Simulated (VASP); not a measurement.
A convergence study with VASP on C (graphite): one setting is varied, all else stays as given below, so the limit is that of these other settings. The cell's lengths are 1 % over those of the tabulated start and one atom is moved, so it is off equilibrium.

```xyz
4
Lattice="1.2423 -2.1517 0.0000 1.2423 2.1517 0.0000 0.0000 0.0000 6.7771" Properties=species:S:1:pos:R:3 pbc="T T T"
C      0.0000     0.0000     1.6943
C      0.0000     0.0000     5.0828
C      1.2423     0.7172     1.6943
C      1.3029    -0.7172     5.0828
```

Calculation: PBE GGA, VASP's PBE PAW potentials (set 64) (plane waves; VASP). The tightest run used: 1000 eV cut-off, 16×16×5 Γ-centred mesh, first-order Methfessel-Paxton smearing of 0.10 eV, potentials C.

The reference is ENCUT = 1000, which took about 4 core-minutes. Times come from single runs on busy shared machines, so they are rough: good to a factor of about 2.

Task: Of the settings ENCUT = 250; ENCUT = 300; ENCUT = 350; ENCUT = 400; ENCUT = 450; ENCUT = 500; ENCUT = 550; ENCUT = 600; ENCUT = 650; ENCUT = 700; ENCUT = 750; ENCUT = 800; ENCUT = 850; ENCUT = 1000, which is the lowest that keeps the difference from the reference in E (eV/atom) within 0.005 from there on, and what does it cost?

Result: ENCUT = 650; its cost over the reference is within a factor of 2.
| setting | difference in E (eV/atom) | cost over the reference |
|---|---|---|
| ENCUT = 250 | 0.0001 | about 1/9 |
| ENCUT = 300 | 0.0372 | about 1/8 |
| ENCUT = 350 | 0.0122 | about 1/6 |
| ENCUT = 400 | 0.0020 | about 1/5 |
| ENCUT = 450 | 0.0071 | about 1/4 |
| ENCUT = 500 | 0.0091 | about 1/3 |
| ENCUT = 550 | 0.0089 | about 1/3 |
| ENCUT = 600 | 0.0070 | about 1/3 |
| ENCUT = 650 | 0.0047 | within a factor of 2 |
| ENCUT = 700 | 0.0027 | within a factor of 2 |
| ENCUT = 750 | 0.0015 | within a factor of 2 |
| ENCUT = 800 | 0.0008 | within a factor of 2 |
| ENCUT = 850 | 0.0004 | within a factor of 2 |
| ENCUT = 1000 | 0.0000 | reference |

Left out are rungs that failed or repeat a setting and relaxations that didn't move; long series are thinned to 24 rows.

The compound is C in the graphite structure. The cell was not relaxed at this level, forces remain on its atoms.
